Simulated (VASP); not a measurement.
Computed with PBEsol GGA, VASP's PBE PAW potentials (set 64) (plane waves; VASP 6.6.1).

Input for VASP

**KPOINTS_OPT**
```
k-points along high-symmetry lines
15
Line-mode
Reciprocal
  0.000000   0.000000   0.000000 ! GAMMA
  0.500000   0.500000   0.000000 ! S

  0.000000   0.000000   0.000000 ! GAMMA
  0.000000   0.000000   0.500000 ! Z

  0.000000   0.000000   0.000000 ! GAMMA
  0.500000   0.000000   0.000000 ! X

  0.000000   0.000000   0.000000 ! GAMMA
  0.000000   0.500000   0.000000 ! Y

  0.000000   0.000000   0.000000 ! GAMMA
  0.500000   0.000000   0.500000 ! U

  0.000000   0.000000   0.000000 ! GAMMA
  0.000000   0.500000   0.500000 ! T

  0.500000   0.500000   0.000000 ! S
  0.500000   0.500000   0.500000 ! R

  0.000000   0.000000   0.500000 ! Z
  0.500000   0.500000   0.500000 ! R
```

### INCAR
```
SYSTEM = HgTe
PREC = Accurate; ENCUT = 400; LREAL = .False.
LASPH = .True.
EDIFF = 1E-6; NELM = 100; ALGO = Normal
LMAXMIX = 6
ISMEAR = 1; SIGMA = 0.1
GGA = PS
ISIF = 2
LWAVE = .True.; LCHARG = .False.; LORBIT = 11
```

KPOINTS:
```
Automatic
0
G
  5 7 7
```

**POSCAR**
```
HgTe
1
    6.4370147343     0.0000000000     0.0000000000
    0.0000000000     4.6102888539     0.0000000000
    0.0000000000     0.0000000000     4.6394348325
Hg Te
2 2
Direct
  0.0007358773   0.0000000000   0.0000000000
  0.5007358773   0.5000000000   0.5000000000
  0.2492641227   0.0000000000   0.5000000000
  0.7492641227   0.5000000000   0.0000000000
```

POTCAR, in this order: Hg Te (PBE.64 set). Program: vasp_std.

Output of the run:

File OSZICAR:
```
       N       E                     dE             d eps       ncg     rms          rms(c)
DAV:   1     0.206588659317E+03    0.20659E+03   -0.13905E+04  2112   0.115E+03
DAV:   2     0.106551894736E+01   -0.20552E+03   -0.20077E+03  2394   0.288E+02
DAV:   3    -0.908480925446E+01   -0.10150E+02   -0.10112E+02  2502   0.655E+01
DAV:   4    -0.921330826140E+01   -0.12850E+00   -0.12847E+00  2664   0.684E+00
DAV:   5    -0.921453830574E+01   -0.12300E-02   -0.12300E-02  2550   0.689E-01    0.107E+01
DAV:   6    -0.876742012320E+01    0.44712E+00   -0.12443E+00  2226   0.130E+01    0.832E+00
DAV:   7    -0.875647291896E+01    0.10947E-01   -0.40203E-01  2202   0.378E+00    0.293E+00
DAV:   8    -0.875003694617E+01    0.64360E-02   -0.50061E-02  2274   0.238E+00    0.898E-01
DAV:   9    -0.874997233297E+01    0.64613E-04   -0.44857E-03  2400   0.714E-01    0.285E-01
DAV:  10    -0.874987027046E+01    0.10206E-03   -0.54159E-04  2426   0.229E-01    0.518E-02
DAV:  11    -0.874988185305E+01   -0.11583E-04   -0.23339E-04  2258   0.131E-01    0.519E-02
DAV:  12    -0.874987706775E+01    0.47853E-05   -0.20118E-05  2322   0.439E-02    0.385E-02
DAV:  13    -0.874987509617E+01    0.19716E-05   -0.17400E-05  2316   0.297E-02    0.222E-02
DAV:  14    -0.874987549000E+01   -0.39384E-06   -0.20223E-06  1806   0.984E-03
   1 F= -.87498755E+01 E0= -.87498550E+01  d E =-.613831E-04
       N       E                     dE             ncg
       N       E                     dE             ncg
       N       E                     dE             ncg
```

OUTCAR:
```
------------------------ aborting loop because EDIFF is reached ----------------------------------------
  FORCE on cell =-STRESS in cart. coord.  units (eV):
  Direction    XX          YY          ZZ          XY          YZ          ZX
  --------------------------------------------------------------------------------------
  Total        0.2668782      0.2016991     -0.0128772      0.0000000      0.0000000      0.0000000
  in kB        3.1056032      2.3471280     -0.1498495      0.0000000      0.0000000      0.0000000
  external PRESSURE =       1.7676272 kB  Pullay stress =       0.0000000 kB
  volume of cell :      137.68
      direct lattice vectors                 reciprocal lattice vectors
     6.437014734  0.000000000  0.000000000     0.155351516  0.000000000  0.000000000
     0.000000000  4.610288854  0.000000000     0.000000000  0.216906149  0.000000000
     0.000000000  0.000000000  4.639434833     0.000000000  0.000000000  0.215543495
 POSITION                                       TOTAL-FORCE (eV/Angst)
 -----------------------------------------------------------------------------------
      0.00474      0.00000      0.00000        -0.001599     -0.000000     -0.000000
      3.22324      2.30514      2.31972        -0.001599      0.000000     -0.000000
      1.60452      0.00000      2.31972         0.001599     -0.000000      0.000000
      4.82302      2.30514      0.00000         0.001599     -0.000000      0.000000
 -----------------------------------------------------------------------------------
    total drift:                                0.000043      0.000000      0.000000
  FREE ENERGIE OF THE ION-ELECTRON SYSTEM (eV)
  ---------------------------------------------------
  free  energy   TOTEN  =        -8.7498754900 eV

  energy  without entropy=       -8.7498141069  energy(sigma->0) =       -8.74985503

 total charge

# of ion       s       p       d       tot
------------------------------------------
    1        0.749   0.408   9.349  10.506
    2        0.749   0.408   9.349  10.506
    3        1.372   1.957   0.032   3.360
    4        1.372   1.957   0.032   3.360
--------------------------------------------------
tot          4.241   4.729  18.761  27.732
```
(Selected blocks of OUTCAR.)

**OUTCAR**
```
 val. band max:        2.7457998722   @ k =   0.0000   0.0000   0.0000

 cond. band min:       2.7831849958   @ k =   0.0000   0.0000   0.0000


 Fermi energy:         2.7658427887

 k-point     1 :       0.0000    0.0000    0.0000
  band No.  band energies     occupation
      1      -9.1354      2.00000
      2      -8.3818      2.00000
      3      -4.4868      2.00000
      4      -4.4811      2.00000
      5      -4.4811      2.00000
      6      -4.3129      2.00000
      7      -4.1548      2.00000
      8      -4.1541      2.00000
      9      -3.9764      2.00000
     10      -3.9655      2.00000
     11      -3.9119      2.00000
     12      -3.5262      2.00000
     13      -2.5648      2.00000
     14       0.4688      2.00000
     15       0.5220      2.00000
     16       1.8976      2.00000
     17       2.7183      1.71314
     18       2.7458      1.33180
     19       2.7832      0.71131
     20       4.5197     -0.00000
     21       5.1410      0.00000
     22       6.9408      0.00000

 k-point     2 :       0.2000    0.0000    0.0000
  band No.  band energies     occupation
      1      -9.0698      2.00000
      2      -8.4604      2.00000
      3      -4.4754      2.00000
      4      -4.4605      2.00000
      5      -4.4552      2.00000
      6      -4.3227      2.00000
      7      -4.1927      2.00000
      8      -4.1925      2.00000
      9      -3.9751      2.00000
     10      -3.9703      2.00000
     11      -3.9181      2.00000
     12      -3.7638      2.00000
     13      -2.0670      2.00000
     14       0.6376      2.00000
     15       0.6895      2.00000
     16       1.0654      2.00000
     17       2.4127      2.00001
     18       2.4458      2.00006
     19       3.5947     -0.00000
     20       4.5328     -0.00000
     21       5.3062      0.00000
     22       6.4262      0.00000

 k-point     3 :       0.4000    0.0000    0.0000
  band No.  band energies     occupation
      1      -8.8920      2.00000
...
```

Unless said otherwise, spin-orbit coupling is left out, though it shifts the bands of the heavy elements here.

The compound is HgTe in the zinc blende structure. This is a bulk cell without vacuum, strained as a (110) film would be: by about -1 % along a and 0 % along b, with c relaxed.
